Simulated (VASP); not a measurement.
# GaSb (F-43m) under uniaxial stress along [111]

Strain engineering needs slopes: what does uniaxial stress along [111] do to the lattice and the band edges of GaSb?

Main program and level: VASP 6.6.1; PBEsol; plane waves and PAW (Ga_d, Sb), in the first sound run; inputs show where later runs differ.

## (1) The starting structure

The structure is cubic, space group F-43m (No. 216). Conventional cell: a = 6.096 Å, b = 6.096 Å, c = 6.096 Å, α = 90.00°, β = 90.00°, γ = 90.00°. Nearest to Ga lie 4 Sb at 2.64 Å. Nearest to Sb lie 4 Ga at 2.64 Å. Farther neighbours are not listed.

## (2) Relax the crystal, PBEsol

The series starts from the cell that this level prefers, so that zero strain is near zero stress.

Level: PBEsol; plane waves and PAW (Ga_d, Sb).

Input file INCAR:

```
SYSTEM = GaSb
PREC = Accurate
ENCUT = 450
EDIFF = 1E-07
NELM = 120
ISMEAR = 0
SIGMA = 0.02
LREAL = .FALSE.
ALGO = Normal
GGA = PS
NBANDS = 15
LASPH = .TRUE.
LORBIT = 11
LWAVE = .FALSE.
LCHARG = .FALSE.
KPAR = 16
IBRION = 2
NSW = 40
ISIF = 3
EDIFFG = -0.005
POTIM = 0.4
```

Input file POSCAR:

```
GaSb
1.0
    0.0000000000      3.0480000000      3.0480000000
    3.0480000000      0.0000000000      3.0480000000
    3.0480000000      3.0480000000      0.0000000000
Ga Sb
1 1
Direct
    0.0000000000      0.0000000000      0.0000000000
    0.2500000000      0.2500000000      0.2500000000
```

Input file KPOINTS:

```
Automatic mesh
0
Gamma
9 9 9
0 0 0
```

The projector-augmented-wave data sets are Ga_d and Sb (PBE family, release 64).

Command:

```console
$ mpirun -np 16 vasp_std
```

What it wrote:

```text
[banner, memory and clock lines left out]
running   16 mpi-ranks, on    1 nodes
[...]
|                                                                             |
|           W    W    AA    RRRRR   N    N  II  N    N   GGGG   !!!           |
|           W    W   A  A   R    R  NN   N  II  NN   N  G    G  !!!           |
|           W    W  A    A  R    R  N N  N  II  N N  N  G       !!!           |
|           W WW W  AAAAAA  RRRRR   N  N N  II  N  N N  G  GGG   !            |
|           WW  WW  A    A  R   R   N   NN  II  N   NN  G    G                |
|           W    W  A    A  R    R  N    N  II  N    N   GGGG   !!!           |
|                                                                             |
|     For optimal performance we recommend to set                             |
|       NCORE = 2 up to number-of-cores-per-socket                            |
|     NCORE specifies how many cores store one orbital (NPAR=cpu/NCORE).      |
|     This setting can greatly improve the performance of VASP for DFT.       |
[...]
DAV:  13    -0.815028012925E+01    0.19899E-07   -0.42436E-08   910   0.145E-03
   1 F= -.81502801E+01 E0= -.81502785E+01  d E =-.815028E+01
[...]
N       E                     dE             d eps       ncg     rms          rms(c)
DAV:   1    -0.816106315580E+01   -0.10783E-01   -0.13185E-01  1316   0.603E+00    0.575E-01
DAV:   2    -0.815304126620E+01    0.80219E-02   -0.14385E-02  1295   0.220E+00    0.264E-01
DAV:   3    -0.815105582159E+01    0.19854E-02   -0.21951E-03  1330   0.753E-01    0.596E-02
DAV:   4    -0.815084330781E+01    0.21251E-03   -0.23662E-04  1220   0.204E-01    0.201E-02
DAV:   5    -0.815082408167E+01    0.19226E-04   -0.14867E-05  1317   0.457E-02    0.562E-03
DAV:   6    -0.815082352600E+01    0.55567E-06   -0.22602E-06  1323   0.248E-02    0.246E-03
DAV:   7    -0.815082362889E+01   -0.10289E-06   -0.24118E-07  1134   0.556E-03    0.107E-03
DAV:   8    -0.815082367698E+01   -0.48089E-07   -0.26028E-08   721   0.125E-03
   2 F= -.81508237E+01 E0= -.81508002E+01  d E =-.543548E-03
 trial-energy change:   -0.000544  1 .order   -0.000568   -0.001140    0.000003
 step:   0.9969(harm=  0.9973)  dis= 0.00000  next Energy=    -8.150824 (dE=-0.544E-03)
 reached required accuracy - stopping structural energy minimisation
```

Run time: 17 s. Hardware: 16 MPI ranks of AMD EPYC 7R43, shared host; peak memory 2.7 GiB; 4.2 min of CPU time.

Lines that name or quote the potential files are left out of all logs, and their timing lines are given in words.

From OUTCAR (step 2):

```text
  Total       -0.0003826     -0.0003826     -0.0003826      0.0000000      0.0000000      0.0000000
  in kB       -0.0107371     -0.0107371     -0.0107371      0.0000000      0.0000000      0.0000000
  external PRESSURE =      -0.0107371 kB  Pullay stress =       0.0000000 kB

 POSITION                                       TOTAL-FORCE (eV/Angst)
 -----------------------------------------------------------------------------------
     -0.00000      3.05625      3.05625         0.000000      0.000000      0.000000
      1.52813      1.52813      1.52813        -0.000000     -0.000000     -0.000000
 -----------------------------------------------------------------------------------
    total drift:                                0.000000      0.000000      0.000000

  FREE ENERGIE OF THE ION-ELECTRON SYSTEM (eV)
  ---------------------------------------------------
  free  energy   TOTEN  =        -8.1508236770 eV

  energy  without entropy=       -8.1507766536  energy(sigma->0) =       -8.15080017

 reached required accuracy - stopping structural energy minimisation

[... 3 further parts left out ...]
[key lines of the parts left out:]
E-fermi :   4.7709
```

Read from the output:

* energy(sigma→0) of the program: -8.1508 eV
* stress, compression positive: 0.00 along [111], 0.00 across it (mean), GPa
* volume: 57.095 Å³
* ionic steps: 2

## (3) Strain across the axis, PBEsol

One member in full: the axis is strained by -2 %, and the two directions across it are strained alike until their mean stress is under 0.012 GPa or five steps are spent.

This step took 3 runs, each at a new trial strain with the atoms of the one before; the last is shown.

Level: PBEsol; plane waves and PAW (Ga_d, Sb); cell typed or built by script.

Edit INCAR of step 2 so:

```diff
@@ -15,7 +15,7 @@
 LCHARG = .FALSE.
-KPAR = 16
-IBRION = 2
-NSW = 40
-ISIF = 3
-EDIFFG = -0.005
-POTIM = 0.4
+KPAR = 4
+IBRION = 1
+NSW = 25
+ISIF = 2
+EDIFFG = -0.004
+POTIM = 0.3
```

Input file POSCAR:

```
GaSb
1.0
   -0.0495744610      3.0199147690      3.0199147690
    3.0199147690     -0.0495744610      3.0199147690
    3.0199147690      3.0199147690     -0.0495744610
Ga Sb
1 1
Direct
    0.9986826399      0.9986826399      0.9986826399
    0.2513173601      0.2513173601      0.2513173601
```

KPOINTS is that of step 2.

Command:

```console
$ mpirun -np 4 vasp_std
```

What it wrote:

```text
[banner, memory and clock lines left out]
running    4 mpi-ranks, on    1 nodes
[...]
[... a notice as in an earlier step ...]

 LDA part: xc-table for (Slater+PW92), standard interpolation
 POSCAR, INCAR and KPOINTS ok, starting setup
[...]
entering main loop
       N       E                     dE             d eps       ncg     rms          rms(c)
DAV:   1     0.760108694757E+02    0.76011E+02   -0.81338E+03  2622   0.137E+03
DAV:   2    -0.249332016415E+01   -0.78504E+02   -0.75699E+02  3019   0.285E+02
DAV:   3    -0.814727280207E+01   -0.56540E+01   -0.56412E+01  3012   0.645E+01
DAV:   4    -0.824559114122E+01   -0.98318E-01   -0.98305E-01  3161   0.963E+00
[...]
DAV:  11    -0.814423716697E+01   -0.99134E-05   -0.12533E-05  2809   0.249E-02    0.470E-03
DAV:  12    -0.814423728140E+01   -0.11443E-06   -0.46952E-07  3397   0.645E-03    0.986E-04
DAV:  13    -0.814423725954E+01    0.21857E-07   -0.42390E-08  2136   0.144E-03
   1 F= -.81442373E+01 E0= -.81442373E+01  d E =-.814424E+01
 BRION: g(F)=  0.389E-06 g(S)=  0.000E+00
 reached required accuracy - stopping structural energy minimisation
```

Wall time 35 s (4 MPI ranks); peak memory 0.69 GiB; 2.2 min of CPU time.

From OUTCAR (step 3):

```text
  Total        0.2197501      0.2197501      0.2197501      0.2188066      0.2188066      0.2188066
  in kB        6.2382414      6.2382414      6.2382414      6.2114556      6.2114556      6.2114556
  external PRESSURE =       6.2382414 kB  Pullay stress =       0.0000000 kB

 POSITION                                       TOTAL-FORCE (eV/Angst)
 -----------------------------------------------------------------------------------
      5.98236      5.98236      5.98236         0.001496      0.001496      0.001496
      1.50546      1.50546      1.50546        -0.001496     -0.001496     -0.001496
 -----------------------------------------------------------------------------------
    total drift:                               -0.000368     -0.000368     -0.000368

  FREE ENERGIE OF THE ION-ELECTRON SYSTEM (eV)
  ---------------------------------------------------
  free  energy   TOTEN  =        -8.1442372595 eV

  energy  without entropy=       -8.1442372595  energy(sigma->0) =       -8.14423726

[... 1 part as in an earlier step ...]

[... 3 further parts left out ...]
[key lines of the parts left out:]
E-fermi :   4.9771
```

Read from the output:

```
energy(sigma→0) of the program : -8.1442 eV
stress, compression positive   : 1.87 along [111], 0.00 across it (mean), GPa
ionic steps                    : 1
```

## (4) Band edges, HSE06

Short lines in KPOINTS_OPT sample the zone centre along and across the axis, for masses, and the other valleys.

Level: HSE06; plane waves and PAW (Ga_d, Sb); cell typed or built by script.

Input file INCAR:

```
SYSTEM = GaSb
PREC = Accurate
ENCUT = 450
EDIFF = 1E-06
NELM = 100
ISMEAR = 0
SIGMA = 0.02
LREAL = .FALSE.
ALGO = Normal
LHFCALC = .TRUE.
AEXX = 0.25
GGA = PE
HFSCREEN = 0.2
LASPH = .TRUE.
NBANDS = 14
PRECFOCK = Fast
LWAVE = .FALSE.
LCHARG = .FALSE.
KPAR = 4
```

POSCAR is that of step 3.

Input file KPOINTS:

```
Automatic mesh
0
Gamma
4 4 4
0 0 0
```

Input file KPOINTS_OPT:

```
Line mode
6
Line-mode
Reciprocal
  0.00000000   0.00000000   0.00000000
  0.02752167   0.02752167   0.02752167

  0.00000000   0.00000000   0.00000000
 -0.01727195   0.01727195   0.00000000

  0.31000000   0.31000000   0.00000000
  0.50000000   0.50000000   0.00000000

  0.00000000   0.31000000   0.31000000
  0.00000000   0.50000000   0.50000000

  0.45000000   0.45000000   0.45000000
  0.50000000   0.50000000   0.50000000

  0.45000000   0.00000000   0.00000000
  0.50000000   0.00000000   0.00000000

  0.42500000   0.42500000   0.00000000
  0.42460550   0.44903172   0.02403172

  0.50000000   0.50000000   0.50000000
  0.48272805   0.51727195   0.50000000
```

Command:

```console
$ mpirun -np 4 vasp_std
```

What it wrote:

```text
[banner, memory and clock lines left out]
running    4 mpi-ranks, on    1 nodes
[...]
LDA part: xc-table for (Slater+PW92), standard interpolation
 found WAVECAR, reading the header
 POSCAR, INCAR and KPOINTS ok, starting setup
[...]
reading WAVECAR
 the WAVECAR file was read successfully
 initial charge from wavefunction
 entering main loop
       N       E                     dE             d eps       ncg     rms          rms(c)
DAV:   1    -0.879909163510E+01   -0.87991E+01   -0.26380E+00   498   0.191E+01    0.186E+01
DAV:   2    -0.880471501167E+01   -0.56234E-02   -0.84013E-02   550   0.389E+00    0.125E+01
DAV:   3    -0.880151967783E+01    0.31953E-02   -0.78506E-03   492   0.145E+00    0.761E+00
DAV:   4    -0.880064757590E+01    0.87210E-03   -0.94436E-04   454   0.380E-01    0.455E+00
DAV:   5    -0.880040515735E+01    0.24242E-03   -0.24206E-04   448   0.123E-01    0.272E+00
DAV:   6    -0.880034560486E+01    0.59552E-04   -0.55225E-05   454   0.603E-02    0.162E+00
DAV:   7    -0.880032978113E+01    0.15824E-04   -0.11203E-05   460   0.302E-02    0.963E-01
DAV:   8    -0.880032649090E+01    0.32902E-05   -0.32654E-06   436   0.151E-02    0.571E-01
DAV:   9    -0.880032724758E+01   -0.75668E-06   -0.12043E-06   376   0.791E-03
   1 F= -.88003272E+01 E0= -.88003272E+01  d E =-.362274E-27
 Start KPOINTS_OPT (optional k-point list driver)
k-point batch [1-13\48]
       N       E                     dE             ncg
DAV:   1    -0.100048540209E+03   -0.90789E+03      364
DAV:   2    -0.143584169087E+04   -0.13358E+04      370
DAV:   3    -0.155761137241E+04   -0.12177E+03      442
DAV:   4    -0.156555497274E+04   -0.79436E+01      378
DAV:   5    -0.156566793971E+04   -0.11297E+00      472
DAV:   6    -0.156567181402E+04   -0.38743E-02      440
DAV:   7    -0.156567187184E+04   -0.57820E-04      460
DAV:   8    -0.156567187277E+04   -0.92443E-06      278
[...]
k-point batch [40-48\48]
       N       E                     dE             ncg
DAV:   1     0.184026091162E+04   -0.48000E+04      252
DAV:   2     0.935429218659E+03   -0.90483E+03      258
DAV:   3     0.865680910965E+03   -0.69748E+02      282
DAV:   4     0.863935080958E+03   -0.17458E+01      348
DAV:   5     0.863894448690E+03   -0.40632E-01      382
DAV:   6     0.863893328541E+03   -0.11201E-02      394
DAV:   7     0.863893316296E+03   -0.12244E-04      382
DAV:   8     0.863893316137E+03   -0.15903E-06      288
```

The job ended after 7.6 min (4 MPI ranks; peak memory 0.97 GiB; 30 min of CPU time).

Parts of OUTCAR (step 4):

```text
  LATTYP: Found a trigonal (rhomboedric) cell.
 ALAT       =     4.2710921380
 COS(alpha) =     0.4835190029

 Subroutine GETGRP returns: Found  6 space group operations
 (whereof  6 operations were pure point group operations)

The static configuration has the point symmetry C_3v.

 Found     13 irreducible k-points:

   k-points           NKPTS =     13   k-points in BZ     NKDIM =     64   number of bands    NBANDS=     14

   dimension x,y,z NGX =    30 NGY =   30 NGZ =   30
   dimension x,y,z NGXF=    60 NGYF=   60 NGZF=   60

   ENCUT  =  450.0 eV  33.07 Ry    5.75 a.u.   7.39  7.39  7.39*2*pi/ulx,y,z

   NELECT =      18.0000    total number of electrons

  exchange ACFDT corr.  =         0.00000000  see jH, gK, PRB 81, 115126

 E-fermi :   4.8932

 k-point     1 :       0.0000    0.0000    0.0000
  band No.  band energies     occupation
    ...
      5     -13.0285      2.00000
      6      -8.0280      2.00000
      7       4.5443      2.00000
      8       4.5443      2.00000
      9       4.7455      2.00000
     10       5.6321      0.00000
     11       8.0550      0.00000
     12       8.0550      0.00000
     13       8.2919      0.00000
     14      11.3594      0.00000

 k-point     2 :       0.2500    0.0000   -0.0000
  band No.  band energies     occupation
    ...
      5     -13.0286      2.00000
      6      -7.3486      2.00000
      7       0.3054      2.00000
      8       3.8258      2.00000
      9       3.9606      2.00000
     10       6.2793      0.00000
     11       9.0032      0.00000
     12       9.1185      0.00000
     13      10.8025      0.00000
     14      12.7621      0.00000

 POSITION                                       TOTAL-FORCE (eV/Angst)
 -----------------------------------------------------------------------------------
      5.98236      5.98236      5.98236         0.019009      0.019009      0.019009
      1.50546      1.50546      1.50546        -0.019009     -0.019009     -0.019009
 -----------------------------------------------------------------------------------
    total drift:                               -0.000169     -0.000171     -0.000133

  FREE ENERGIE OF THE ION-ELECTRON SYSTEM (eV)
  ---------------------------------------------------
  free  energy   TOTEN  =        -8.8003272476 eV

  energy  without entropy=       -8.8003272476  energy(sigma->0) =       -8.80032725

[... 1 part as in an earlier step ...]

[... 7 further parts left out ...]
```

Read from the output:

* energy(sigma→0) of the program: -8.8003 eV

## (5) The table

Hybrid runs start from orbitals of a short PBEsol run, not shown.

The other members went through these steps as far as the tables show, with the same cutoff and, step by step, the same mesh; 34 runs are not shown, of which 1 ended short or failed. The session took 6.3 core hours (wall time by ranks) on a shared machine.

| strain along the axis (%) | strain across the axis (%) | stress along the axis, tension positive (GPa) | energy above the unstrained row (meV/atom) |
| --- | --- | --- | --- |
| -2.000 | 0.433 | -1.866 | 3.381 |
| -1.500 | 0.324 | -1.383 | 1.884 |
| -1.000 | 0.216 | -0.912 | 0.837 |
| -0.500 | 0.109 | -0.436 | 0.212 |
| 0 | 0.000 | 0.002 | 0.000 |
| 0.500 | -0.090 | 0.439 | 0.149 |
| 1.000 | -0.180 | 0.905 | 0.709 |
| 1.500 | -0.270 | 1.372 | 1.680 |
| 2.000 | -0.360 | 1.831 | 3.065 |

Slopes at zero strain, from cubics through all rows: strain ratio -0.198, stress over strain 90 GPa.

Band edges at HSE06, counted from the valence-band top at Γ, with one row partly withheld:

| strain along the axis (%) | gap (eV) | conduction band at Γ (eV) | Δ or X valley along z (eV) | Δ or X valley along x (eV) | L valley along [111] (eV) | L valley along [-111] (eV) | second valence level below the top (eV) | third valence level below the top (eV) |
| --- | --- | --- | --- | --- | --- | --- | --- | --- |
| -2.000 | 0.777 | 0.886 | 1.312 | 1.312 | 0.777 | 1.104 | 0.201 | 0.201 |
| -1.500 | ? | 0.901 | 1.358 | 1.358 | ? | 1.108 | 0.152 | 0.152 |
| -1.000 | 0.916 | 0.916 | 1.402 | 1.402 | 0.952 | 1.114 | 0.101 | 0.101 |
| -0.500 | 0.929 | 0.929 | 1.442 | 1.442 | 1.039 | 1.120 | 0.051 | 0.051 |
| 0 | 0.940 | 0.940 | 1.481 | 1.481 | 1.126 | 1.126 | 0.000 | 0.000 |
| 1.000 | 0.850 | 0.850 | 1.451 | 1.451 | 1.192 | 1.036 | 0.000 | 0.101 |
| 1.500 | 0.803 | 0.803 | 1.433 | 1.433 | 1.224 | 0.993 | 0.000 | 0.149 |
| 2.000 | 0.755 | 0.755 | 1.413 | 1.413 | 1.256 | 0.949 | 0.000 | 0.198 |

Conduction masses, in electron masses:

| strain along the axis (%) | conduction mass at Γ, along the axis | conduction mass at Γ, across it | L [111] mass, longitudinal | L [111] mass, transverse along [1-10] |
| --- | --- | --- | --- | --- |
| -2.000 | 0.052 | 0.046 | 1.529 | 0.091 |
| -1.500 | 0.050 | 0.046 | 1.556 | 0.092 |
| -1.000 | 0.048 | 0.045 | 1.559 | 0.092 |
| -0.500 | 0.046 | 0.045 | 1.571 | 0.093 |
| 0 | 0.044 | 0.044 | 1.602 | 0.093 |
| 1.000 | 0.041 | 0.043 | 1.608 | 0.094 |
| 1.500 | 0.040 | 0.042 | 1.626 | 0.095 |
| 2.000 | 0.038 | 0.041 | 1.632 | 0.095 |

## (6) Working out the slope

The quantity to fit is the splitting of the L valleys ([111] less [-111]) at HSE06: -0.327, -0.162, -0.081, 0.000, 0.156, 0.232, 0.307 eV in the rows shown.

Fitting a parabola to the 7 known rows (d: strain along the axis less the strain across it, in %) gives E = − 9.27e-4 d² + 0.1324 d + 1.77e-4 in eV; the residuals are 3.3e-4 eV r.m.s.

For the withheld row, d = -1.824, the fit gives -0.2444 eV.

## (7) Checking the prediction

The calculation gives -0.2448 eV, so the prediction is 0.0004 eV too high.

The splitting is Ξu times 8/9 of d, with d as a fraction, so the linear term gives Ξu = 14.9 eV.

## (8) Summary of results

| Property | Result |
| --- | --- |
| Poisson ratio | 0.198 |
| Young's modulus along the axis | 90 GPa |
| gap of the unstrained cell, HSE06 | 0.94 eV |
| shear deformation potential Ξu of the L valleys | 14.9 eV |
| error of the predicted row | 0.4 meV |

In words: As a check, the curvature of the energy gives 87 GPa for the same modulus (energy per volume = E/2 × strain²), 3 % from the slope of the stress. At HSE06 the lowest conduction valley is in turn L, Γ from the first row to the last, and the gap runs between 0.75 and 0.94 eV. The gap at PBEsol is under 0.05 eV in some or all rows and is left out; the elastic columns come from such cells and can be uneven. Hole masses are left out throughout, since the top bands are degenerate or cross in many series; of conduction masses, those of the Γ, L and (for Si and Ge under (001) strain) Δ valleys are kept where they change by under an eighth between rows. HSE06 ran on a coarser mesh than the semilocal levels. Spin-orbit coupling is left out at HSE06, so the valence splittings there lack it. Δ or X levels are the lowest on their line, refined by a parabola unless they lie at X; the gap is read from all points sampled and can differ from the lowest valley by some meV, or by tens of meV where strain moves the valence top off Γ. Temperature, zero-point motion and excitons are left out.

[Lines on the potential files, build, host, timing and source positions are cut from VASP's logs without a mark.]

[Logs are printed without paths, hosts, clocks, repeated set-up lines and the standing remarks that a program may print on its own settings, such as how far it seeks lower states.]

[Hosts, paths, dates, database ids (printed as entryN), source tags and the programs' standing remarks are cut or masked in the printed files.]

[In band tables of VASP the shares of atoms and orbitals are scaled to a sum of 1 inside the atoms' spheres.]
